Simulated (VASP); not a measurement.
# BiB: what each functional gives, and what it costs, part 4 of 8

How does the gap of BiB depend on the functional? The cell is invented: it takes the structure of COD entry 9008835, BP (space group 216 there), with some of its atoms replaced by other elements, volume scaled by an estimate. It may not be a known or stable phase. LASPH is on for some levels and off for others; the table marks which.

VASP 6.6.1, plane waves and PAW; the level of theory is named at each step.

Still holding for the runs below: Spin-orbit coupling is off here; with elements this heavy it splits and shifts levels by tenths of an eV or more.

So far, least gap on mesh and path (eV): step 4 (bands, level PBE, k 4×4×4) 0.147; step 5 (bands, level LDA, k 4×4×4) 0.243; step 6 (bands, level PBEsol, k 4×4×4) 0.168; step 7 (bands, level r2SCAN, k 4×4×4) 0.261. The relaxed cell has a = 5.523 Å (conventional setting).

**8. Bands with TB-mBJ, k 4×4×4**

This step: TB-mBJ; plane waves and PAW (Bi_d, B); invented cell (VASP 6.6.1).

TB-mBJ is a local potential fitted to gaps: it costs far less than a hybrid but gives no energy.

INCAR

```
SYSTEM = BiB
PREC = Accurate
ENCUT = 420
EDIFF = 1E-06
NELM = 150
ISMEAR = 0
SIGMA = 0.02
LREAL = .FALSE.
ALGO = Normal
METAGGA = MBJ
LASPH = .TRUE.
NBANDS = 21
LORBIT = 11
LWAVE = .FALSE.
LCHARG = .FALSE.
KPAR = 4
```

POSCAR

```
BiB
1.0
    0.0000000000      2.7613761270      2.7613761270
    2.7613761270      0.0000000000      2.7613761270
    2.7613761270      2.7613761270      0.0000000000
Bi B
1 1
Direct
    0.2500000000      0.2500000000      0.2500000000
    0.0000000000      0.0000000000      0.0000000000
```

KPOINTS

```
Automatic mesh
0
Gamma
4 4 4
0 0 0
```

KPOINTS_OPT

```
Line mode
16
Line-mode
Reciprocal
  0.00000000   0.00000000   0.00000000 GAMMA
  0.50000000   0.00000000   0.50000000 X

  0.50000000   0.00000000   0.50000000 X
  0.50000000   0.25000000   0.75000000 W

  0.50000000   0.25000000   0.75000000 W
  0.37500000   0.37500000   0.75000000 K

  0.37500000   0.37500000   0.75000000 K
  0.00000000   0.00000000   0.00000000 GAMMA

  0.00000000   0.00000000   0.00000000 GAMMA
  0.50000000   0.50000000   0.50000000 L

  0.50000000   0.50000000   0.50000000 L
  0.62500000   0.25000000   0.62500000 U

  0.62500000   0.25000000   0.62500000 U
  0.50000000   0.25000000   0.75000000 W

  0.50000000   0.25000000   0.75000000 W
  0.50000000   0.50000000   0.50000000 L

  0.50000000   0.50000000   0.50000000 L
  0.37500000   0.37500000   0.75000000 K

  0.62500000   0.25000000   0.62500000 U
  0.50000000   0.00000000   0.50000000 X
```

The projector-augmented-wave data sets are Bi_d and B (PBE family, release 64).

On the command line:

```console
$ mpirun -np 4 vasp_std
```

Numbers of over 12 decimals in the logs are rounded to 6 here.

The program printed:

```text
[... set-up lines as in an earlier step ...]
 entering main loop
       N       E                     dE             d eps       ncg     rms          rms(c)
DAV:   1     0.134438475053E+04    0.13444E+04   -0.81613E+03   344   0.869E+02
DAV:   2     0.120396321928E+04   -0.14042E+03   -0.13331E+03   362   0.267E+02
DAV:   3     0.119331459824E+04   -0.10649E+02   -0.10578E+02   394   0.732E+01
DAV:   4     0.119304120256E+04   -0.27340E+00   -0.27323E+00   436   0.120E+01
[...]
DAV:  32     0.119427983336E+04   -0.88160E-05   -0.78697E-10   198   0.169E-04    0.215E-04
DAV:  33     0.119427982835E+04   -0.50107E-05   -0.15801E-10   198   0.812E-05    0.195E-04
DAV:  34     0.119427982784E+04   -0.50869E-06   -0.40916E-11   198   0.477E-05
   1 F= 0.11942798E+04 E0= 0.11942798E+04  d E =-.730217E-45
 Start KPOINTS_OPT (optional k-point list driver)
k-point batch [1-8\160]
       N       E                     dE             ncg
DAV:   1     0.134525667504E+03   -0.71968E+03      336
DAV:   2    -0.104422558686E+04   -0.11788E+04      351
DAV:   3    -0.114385385671E+04   -0.99628E+02      376
DAV:   4    -0.114691778397E+04   -0.30639E+01      495
DAV:   5    -0.114703992877E+04   -0.12214E+00      459
DAV:   6    -0.114704189264E+04   -0.19639E-02      527
DAV:   7    -0.114704199745E+04   -0.10481E-03      470
DAV:   8    -0.114704199819E+04   -0.74373E-06      380
[...]
k-point batch [153-160\160]
       N       E                     dE             ncg
DAV:   1     0.153711081275E+02   -0.45938E+04      346
DAV:   2    -0.117754975313E+04   -0.11929E+04      354
DAV:   3    -0.127469886312E+04   -0.97149E+02      427
DAV:   4    -0.127770834320E+04   -0.30095E+01      504
DAV:   5    -0.127774653736E+04   -0.38194E-01      457
DAV:   6    -0.127774953480E+04   -0.29974E-02      512
DAV:   7    -0.127774955922E+04   -0.24422E-04      452
DAV:   8    -0.127774955997E+04   -0.74437E-06      480
```

Wall time 17 s (4 MPI ranks of AMD EPYC 9R45, shared host); peak memory 0.54 GiB; 66 s of CPU time.

OUTCAR, selected parts (step 8):

```text
  Total      -61.2661226    -61.2661226    -61.2661226      0.0000000      0.0000000      0.0000000
  in kB    -2330.9034488  -2330.9034488  -2330.9034488      0.0000000      0.0000000      0.0000000
  external PRESSURE =   -2330.9034488 kB  Pullay stress =       0.0000000 kB

 POSITION                                       TOTAL-FORCE (eV/Angst)
 -----------------------------------------------------------------------------------
      1.38069      1.38069      1.38069         0.000000      0.000000      0.000000
      0.00000      0.00000      0.00000        -0.000000     -0.000000     -0.000000
 -----------------------------------------------------------------------------------
    total drift:                               -0.000039     -0.000039     -0.000039

  FREE ENERGIE OF THE ION-ELECTRON SYSTEM (eV)
  ---------------------------------------------------
  free  energy   TOTEN  =      1194.2798278364 eV

  energy  without entropy=     1194.2798278364  energy(sigma->0) =     1194.27982784

[... 2 parts as in an earlier step ...]

[... 1 further part left out ...]
[key lines of the parts left out:]
E-fermi :   7.1028
```

This functional is a potential without an energy, so its energies, forces and stress mean nothing and are not read.

Electronic bands along the path, in eV, zero at the valence-band top; v1 is the highest filled band, c1 the lowest empty one:

```
          point     v3     v2     v1    c1    c2    c3    c4
              Γ   0.00   0.00   0.00  0.39  3.00  3.00  3.00
0.47 of the way  -4.18  -2.01  -2.01  1.60  2.87  5.79  5.79
              X  -7.84  -3.35  -3.35  1.34  1.51  9.00  9.15
0.53 of the way  -7.70  -3.90  -3.68  2.52  2.55  7.36  7.72
              W  -7.58  -4.29  -3.91  3.66  4.39  5.25  6.52
0.47 of the way  -7.57  -4.45  -3.44  2.75  4.09  6.16  7.10
              K  -7.57  -4.56  -2.86  1.77  4.04  7.36  7.69
0.47 of the way  -5.35  -3.22  -1.10  2.18  4.42  4.69  5.03
              Γ   0.00   0.00   0.00  0.39  3.00  3.00  3.00
0.47 of the way  -4.30  -0.88  -0.88  1.06  4.04  4.04  4.97
              L  -7.54  -1.57  -1.57  0.68  4.45  4.45  6.75
0.47 of the way  -7.40  -3.43  -2.07  1.99  4.19  5.43  6.94
              U  -7.57  -4.56  -2.86  1.77  4.04  7.36  7.69
0.47 of the way  -7.57  -4.47  -3.33  2.56  4.08  6.34  7.22
              W  -7.58  -4.29  -3.91  3.66  4.39  5.25  6.52
0.47 of the way  -7.36  -3.96  -2.57  2.66  4.00  5.60  7.40
              L  -7.54  -1.57  -1.57  0.68  4.45  4.45  6.75
0.47 of the way  -7.40  -3.43  -2.07  1.99  4.19  5.43  6.94
              K  -7.57  -4.56  -2.86  1.77  4.04  7.36  7.69
      jump to U  -7.57  -4.56  -2.86  1.77  4.04  7.36  7.69
0.53 of the way  -7.78  -3.82  -3.24  1.50  2.23  8.37  8.59
              X  -7.84  -3.35  -3.35  1.34  1.51  9.00  9.15
```

Of the projections kept (Bi, B), the largest for each band there; the rest of the weight can lie on other orbitals:

```
point       v3       v2       v1       c1       c2       c3       c4
    Γ  Bi 0.51  Bi 0.51  Bi 0.51   B 0.63  Bi 0.79  Bi 0.79  Bi 0.79
    X   B 0.60  Bi 0.62  Bi 0.62  Bi 0.61  Bi 0.50   B 0.87   B 0.52
    W   B 0.63  Bi 0.70  Bi 0.62   B 0.72   B 0.67  Bi 0.68  Bi 1.00
    K   B 0.60  Bi 0.67  Bi 0.61  Bi 0.54   B 0.65  Bi 0.54  Bi 0.65
    Γ  Bi 0.51  Bi 0.51  Bi 0.51   B 0.63  Bi 0.79  Bi 0.79  Bi 0.79
    L  Bi 0.52  Bi 0.58  Bi 0.58   B 0.55  Bi 0.71  Bi 0.71   B 0.73
```

The electronic bands as a text plot (rows in eV, shown from -7.8 to 6.4 only):

```
    6.1 |    +         +   +           +     +
    5.5 |   +        ++    ++         +     +    +++++     +
    4.9 |                 ++++++           +          ++ ++
    4.3 |  +          ++++   +       ++++++++++++++++ ++++++++
    3.7 | +          ++       +++   ++            +  +
    3.1 |+          +           ++++             + ++         +
    2.5 | +++++        +    +                   +    +
    1.9 | +++  ++ ++    ++++ +++            ++++      +   ++++++
    1.4 |    ++++++             +   ++     +           + +     ++
    0.8 |+                       + +  +++++             +
    0.2 |*                       *+*
   -0.4 |**                   ****  **
   -1.0 |  *                 *  *  *  **
   -1.6 | * *               *  *        ****           ****
   -2.2 |  * *            **  * *   *      ***       *** * *
   -2.8 |     **        **                    **    * *   * ***
   -3.4 |   *   ****   *     * *     *      *   *  * *         **
   -4.0 |          ****     * *              *   **        *   *
   -4.6 |    *        ******                  *******       ***
   -5.2 |     *              *        *
   -5.8 |                              *
   -6.4 |      *            *
   -7.0 |                  *            *
   -7.5 |       ***********              ************************
         Γ       X    W  K        Γ      L     U  W     L   K|U X
```

The gap is 0.39 eV, direct at Γ. Against PBE that is +0.25 eV; this run took 1.8 times the core time.

**9. Starting orbitals for the hybrid with PBE, k 4×4×4**

This step: PBE; plane waves and PAW (Bi_d, B); invented cell (VASP 6.6.1).

A hybrid converges badly from random orbitals, so a cheap semilocal run writes a WAVECAR on the same mesh first.

INCAR

```
SYSTEM = BiB
PREC = Accurate
ENCUT = 420
EDIFF = 1E-05
NELM = 100
ISMEAR = 0
SIGMA = 0.02
LREAL = .FALSE.
ALGO = Normal
GGA = PE
NBANDS = 15
LORBIT = 11
LWAVE = .TRUE.
LCHARG = .FALSE.
KPAR = 4
```

POSCAR is that of step 8.

KPOINTS is that of step 8.

On the command line:

```console
$ mpirun -np 4 vasp_std
```

The program printed:

```text
[... set-up lines as in an earlier step ...]
 entering main loop
       N       E                     dE             d eps       ncg     rms          rms(c)
DAV:   1     0.119876004169E+03    0.11988E+03   -0.91099E+03   247   0.122E+03
DAV:   2    -0.770043611690E+00   -0.12065E+03   -0.11705E+03   254   0.316E+02
DAV:   3    -0.932019968244E+01   -0.85502E+01   -0.85013E+01   317   0.863E+01
DAV:   4    -0.950220424512E+01   -0.18200E+00   -0.18198E+00   284   0.139E+01
DAV:   5    -0.950948510060E+01   -0.72809E-02   -0.72806E-02   345   0.259E+00    0.388E+00
DAV:   6    -0.879576345788E+01    0.71372E+00   -0.15240E+00   313   0.883E+00    0.145E+00
DAV:   7    -0.877937213203E+01    0.16391E-01   -0.17700E-01   275   0.215E+00    0.777E-01
DAV:   8    -0.877892839972E+01    0.44373E-03   -0.25645E-02   296   0.165E+00    0.116E-01
DAV:   9    -0.877878241383E+01    0.14599E-03   -0.30638E-03   320   0.647E-01    0.572E-02
DAV:  10    -0.877895631920E+01   -0.17391E-03   -0.40219E-04   298   0.195E-01    0.275E-02
DAV:  11    -0.877900208146E+01   -0.45762E-04   -0.97520E-05   277   0.101E-01    0.851E-03
DAV:  12    -0.877900248394E+01   -0.40249E-06   -0.56137E-06   225   0.171E-02
   1 F= -.87790025E+01 E0= -.87790025E+01  d E =-.738202E-09
 writing wavefunctions
```

The job ended after 1.6 s (4 MPI ranks; peak memory 0.47 GiB).

From OUTCAR (step 9):

```text
   k-points           NKPTS =      8   k-points in BZ     NKDIM =      8   number of bands    NBANDS=     15

   NELECT =      18.0000    total number of electrons

 E-fermi :   7.0400

 k-point     1 :       0.0000    0.0000    0.0000
  band No.  band energies     occupation
    ...
      5     -16.0728      2.00000
      6      -7.0446      2.00000
      7       6.9647      2.00000
      8       6.9647      2.00000
      9       6.9647      2.00000
     10       7.1124      0.00000
     11       9.7221      0.00000
     12       9.7221      0.00000
     13       9.7221      0.00000
     14      13.1427      0.00000
    ...

  Total       -0.1008802     -0.1008802     -0.1008802      0.0000000      0.0000000      0.0000000
  in kB       -3.8380446     -3.8380446     -3.8380446      0.0000000      0.0000000      0.0000000
  external PRESSURE =      -3.8380446 kB  Pullay stress =       0.0000000 kB

  FREE ENERGIE OF THE ION-ELECTRON SYSTEM (eV)
  ---------------------------------------------------
  free  energy   TOTEN  =        -8.7790024839 eV

  energy  without entropy=       -8.7790024832  energy(sigma->0) =       -8.77900248

[... 9 parts as in an earlier step ...]

[... 8 further parts left out ...]
```

Numbers from this step:

```yaml
scf_cycles: 12
bands: 15
free_energy_toten: -8.779 eV
fermi_energy: 7.04 eV
pressure: -0.3838 GPa
gap_on_the_k_mesh: 0.1477 eV
least_direct_gap_on_the_k_mesh: 0.1477 eV
```

The run ends at a pressure of -0.38 GPa.

**10. Bands with HSE06, k 4×4×4**

This step: HSE06; plane waves and PAW (Bi_d, B); invented cell (VASP 6.6.1).

HSE06 mixes in a quarter of exact exchange at short range, at far higher cost; in semiconductors this cures much of the gap error, while metals seldom gain.

INCAR

```
SYSTEM = BiB
PREC = Accurate
ENCUT = 420
EDIFF = 1E-06
NELM = 100
ISMEAR = 0
SIGMA = 0.02
LREAL = .FALSE.
ALGO = Normal
LHFCALC = .TRUE.
AEXX = 0.25
GGA = PE
HFSCREEN = 0.2
LASPH = .TRUE.
NBANDS = 15
PRECFOCK = Fast
LORBIT = 11
LWAVE = .FALSE.
LCHARG = .FALSE.
KPAR = 4
```

POSCAR is that of step 9.

KPOINTS is that of step 9.

Edit KPOINTS_OPT of step 8 so:

```diff
@@ -1,3 +1,3 @@
 Line mode
-16
+6
 Line-mode
```

The run starts from files that an earlier step left in the folder.

On the command line:

```console
$ mpirun -np 4 vasp_std
```

The program printed:

```text
[banner, memory and clock lines left out]
running    4 mpi-ranks, on    1 nodes
[...]
LDA part: xc-table for (Slater+PW92), standard interpolation
 found WAVECAR, reading the header
 POSCAR, INCAR and KPOINTS ok, starting setup
[...]
reading WAVECAR
 the WAVECAR file was read successfully
 initial charge from wavefunction
 entering main loop
       N       E                     dE             d eps       ncg     rms          rms(c)
DAV:   1    -0.102486930814E+02   -0.10249E+02   -0.42244E-01   293   0.651E+00    0.418E-01
DAV:   2    -0.102501498676E+02   -0.14568E-02   -0.17112E-02   269   0.868E-01    0.241E-01
DAV:   3    -0.102501506931E+02   -0.82545E-06   -0.38417E-03   282   0.351E-01    0.133E-01
DAV:   4    -0.102503468095E+02   -0.19612E-03   -0.38688E-04   282   0.136E-01    0.845E-02
[...]
DAV:   9    -0.102503727541E+02   -0.18316E-05   -0.44651E-07   169   0.474E-03    0.679E-03
DAV:  10    -0.102503739985E+02   -0.12444E-05   -0.17763E-07   162   0.329E-03    0.416E-03
DAV:  11    -0.102503745541E+02   -0.55562E-06   -0.10473E-07   141   0.254E-03
   1 F= -.10250375E+02 E0= -.10250375E+02  d E =-.274258E-23
 Start KPOINTS_OPT (optional k-point list driver)
k-point batch [1-8\60]
       N       E                     dE             ncg
DAV:   1    -0.154446200606E+03   -0.31073E+04      240
DAV:   2    -0.133551590756E+04   -0.11811E+04      247
DAV:   3    -0.142482196393E+04   -0.89306E+02      303
DAV:   4    -0.142808318208E+04   -0.32612E+01      318
DAV:   5    -0.142815463970E+04   -0.71458E-01      354
DAV:   6    -0.142815757006E+04   -0.29304E-02      379
DAV:   7    -0.142815760369E+04   -0.33628E-04      347
DAV:   8    -0.142815760399E+04   -0.30065E-06      260
[...]
k-point batch [57-60\60]
       N       E                     dE             ncg
DAV:   1     0.223234530703E+04   -0.25813E+04      120
DAV:   2     0.165602734201E+04   -0.57632E+03      127
DAV:   3     0.161807620043E+04   -0.37951E+02      155
DAV:   4     0.161712382400E+04   -0.95238E+00      171
DAV:   5     0.161710314551E+04   -0.20678E-01      184
DAV:   6     0.161710249254E+04   -0.65297E-03      200
DAV:   7     0.161710248470E+04   -0.78418E-05      168
DAV:   8     0.161710248461E+04   -0.91200E-07      144
```

It took 1.9 min on 4 MPI ranks; peak memory 0.9 GiB; 7.6 min of CPU time.

OUTCAR, selected parts (step 10):

```text
 POSITION                                       TOTAL-FORCE (eV/Angst)
 -----------------------------------------------------------------------------------
      1.38069      1.38069      1.38069        -0.000000      0.000000     -0.000000
      0.00000      0.00000      0.00000         0.000000     -0.000000      0.000000
 -----------------------------------------------------------------------------------
    total drift:                                0.000006      0.000019      0.000007

  FREE ENERGIE OF THE ION-ELECTRON SYSTEM (eV)
  ---------------------------------------------------
  free  energy   TOTEN  =       -10.2503745541 eV

  energy  without entropy=      -10.2503745541  energy(sigma->0) =      -10.25037455

[... 1 part as in an earlier step ...]

[... 2 further parts left out ...]
[key lines of the parts left out:]
E-fermi :   6.7756
```

The k-mesh is coarse for exact exchange; levels may shift by about 0.1 eV on a finer one.

The electronic bands at the labelled points (eV, zero at the valence-band top; v1 is the highest filled band, c1 the lowest empty one):

```
          point     v3     v2     v1    c1    c2    c3    c4
              Γ   0.00   0.00   0.00  0.85  3.43  3.43  3.43
0.40 of the way  -3.79  -1.87  -1.87  1.93  3.26  5.86  5.86
              X  -8.67  -3.74  -3.74  1.38  1.55  9.48  9.81
0.40 of the way  -8.57  -4.16  -4.01  2.19  2.28  8.67  8.67
              W  -8.35  -4.85  -4.44  4.19  4.65  5.83  6.76
0.40 of the way  -8.34  -5.01  -3.99  3.25  4.51  6.54  7.33
              K  -8.36  -5.18  -3.19  1.88  4.46  8.07  8.18
0.40 of the way  -6.45  -4.11  -1.50  2.65  5.29  5.33  5.55
              Γ   0.00   0.00   0.00  0.85  3.43  3.43  3.43
0.40 of the way  -3.98  -0.79  -0.79  1.48  4.36  4.36  4.98
              L  -8.42  -1.73  -1.73  0.94  4.88  4.88  6.95
0.40 of the way  -8.27  -3.46  -2.17  2.18  4.46  5.72  7.43
              U  -8.36  -5.18  -3.19  1.88  4.46  8.07  8.18
0.40 of the way  -8.35  -5.10  -3.62  2.57  4.49  7.11  7.74
              W  -8.35  -4.85  -4.44  4.19  4.65  5.83  6.76
0.40 of the way  -8.14  -4.71  -3.13  3.27  4.34  6.10  8.31
              L  -8.42  -1.73  -1.73  0.94  4.88  4.88  6.95
0.60 of the way  -8.17  -4.50  -2.56  2.30  4.86  6.55  7.28
              K  -8.36  -5.18  -3.19  1.88  4.46  8.07  8.18
      jump to U  -8.36  -5.18  -3.19  1.88  4.46  8.07  8.18
0.60 of the way  -8.62  -4.17  -3.65  1.53  2.17  9.03  9.42
              X  -8.67  -3.74  -3.74  1.38  1.55  9.48  9.81
```

Of the projections kept (Bi, B), the largest for each band there; the rest of the weight can lie on other orbitals:

```
point       v3       v2       v1       c1       c2       c3       c4
    Γ   B 0.51   B 0.51   B 0.51   B 0.61  Bi 0.79  Bi 0.79  Bi 0.79
    X   B 0.60  Bi 0.61  Bi 0.61  Bi 0.59  Bi 0.54   B 0.90   B 0.55
    W   B 0.63  Bi 0.69  Bi 0.61   B 0.70   B 0.70  Bi 0.66  Bi 0.99
    K   B 0.60  Bi 0.67  Bi 0.61  Bi 0.55   B 0.65  Bi 0.52  Bi 0.60
    Γ  Bi 0.50   B 0.51   B 0.51   B 0.61  Bi 0.79  Bi 0.79  Bi 0.79
    L  Bi 0.53  Bi 0.57  Bi 0.57   B 0.53  Bi 0.71  Bi 0.71   B 0.74
```

The electronic bands as a text plot (rows in eV, shown from -8.0 to 3.4 only):

```
    3.2 |+  +       +  +         ++                 +
    2.7 | ++ ++             ++                  +    ++
    2.2 | ++   ++  +    + ++  ++            +++           +++  +
    1.8 |   +    ++      +      +  ++          +       +     ++++
    1.3 |    +++++                   +++   +             +      +
    0.8 |+                       ++     +++             +
    0.3 |
   -0.1 |*                      *****
   -0.6 | **                  **     *
   -1.1 |                       *     **
   -1.6 | **                **     **   ***             *
   -2.0 |   *                   *          **          * **
   -2.5 |                 **  **           * *       *** * *
   -3.0 |    **          *                    **    *       **
   -3.5 |      **       *                   *   *         *   **
   -4.0 |   *    ***   *    **       *             * **        **
   -4.4 |           ***       **             *   **        *
   -4.9 |            ***                      * *****       * *
   -5.4 |               ****                   *             *
   -5.9 |    **                       **
   -6.3 |                   **
   -6.8 |
   -7.3 |
   -7.8 |      **         **            *
         Γ       X    W  K        Γ      L     U  W     L   K|U X
```

The gap is 0.85 eV, direct at Γ. Against PBE that is +0.70 eV; this run took 13 times the core time, on fewer points of the path.

(Part 4 of 8 ends here.)

[Lines on the potential files, build, host, timing and source positions are cut from VASP's logs without a mark.]

[Logs are printed without paths, hosts, clocks, repeated set-up lines and the standing remarks that a program may print on its own settings, such as how far it seeks lower states.]

[Hosts, paths, dates, database ids (printed as entryN), source tags and the programs' standing remarks are cut or masked in the printed files.]

[A measured line is paired with the nearest computed mode of its activity, which favours agreement.]

[In band tables of VASP the shares of atoms and orbitals are scaled to a sum of 1 inside the atoms' spheres.]
